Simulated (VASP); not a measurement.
Here is the system:

```
CELL_PARAMETERS angstrom
      0.00000     1.77833     1.77833
      1.77833     0.00000     1.77833
      1.77833     1.77833     0.00000
ATOMIC_POSITIONS crystal
  C  0.00000 0.00000 0.00000
  C  0.25000 0.25000 0.25000
```

Computed with PBEsol GGA, VASP's PBE PAW potentials (set 64) (plane waves; VASP). Numerical set-up: 600 eV cut-off, 14×14×14 Γ-centred mesh, Gaussian smearing of 0.050 eV, potentials C.

Each row applies one change to this cell, which was relaxed at other settings and keeps the small stress of the first row; at a fixed cut-off the stress holds a Pulay part, so it need not integrate to ΔE exactly. Stress is in GPa, positive when the cell is compressed; gaps are those on the k-mesh, and 0.00 means metallic.

```
change                             ΔE (meV/atom)    σxx    σyy     σzz  largest shear component, with its sign (GPa)  largest force (eV/Å)  gap (eV)
---------------------------------  -------------  -----  -----  ------  --------------------------------------------  --------------------  --------
none                                         0.0  -0.64  -0.64   -0.64                                          0.00                 0.000      4.03
uniaxial strain of +0.5 % along z            0.4  -1.32  -1.32   -5.95                                          0.00                 0.000      3.95
uniaxial strain of -0.5 % along z            0.5   0.08   0.08    4.73                                          0.00                 0.000      3.91
uniaxial strain of +1.0 % along z            1.8  -1.96  -1.96  -11.19                                          0.00                 0.000      3.88
uniaxial strain of -1.0 % along z            1.9   0.85   0.85   10.18                                          0.00                 0.000      3.79
uniaxial strain of +1.5 % along z            4.2  -2.55  -2.55  -16.36                                          0.00                 0.000      3.80
uniaxial strain of -1.5 % along z            4.3   1.66   1.66   15.69                                          0.00                 0.000      3.67
uniaxial strain of +2.0 % along z            7.4  -3.09  -3.09  -21.46                                          0.00                 0.000      3.73
uniaxial strain of -2.0 % along z            7.7   2.53   2.53   21.28                                          0.00                 0.000      3.55
uniaxial strain of +2.5 % along z           11.4  -3.60  -3.60  -26.50                                          0.00                 0.000      3.66
uniaxial strain of -2.5 % along z           12.0   3.45   3.45   26.93                                          0.00                 0.000      3.43
uniaxial strain of +3.0 % along z           16.4  -4.07  -4.07  -31.46                                          0.00                 0.000      3.59
uniaxial strain of -3.0 % along z           17.4   4.42   4.42   32.66                                          0.00                 0.000      3.30
```

Failed runs are left out, and for metals the shear rows, which the mesh's noise covers.

The compound is C in the diamond structure.
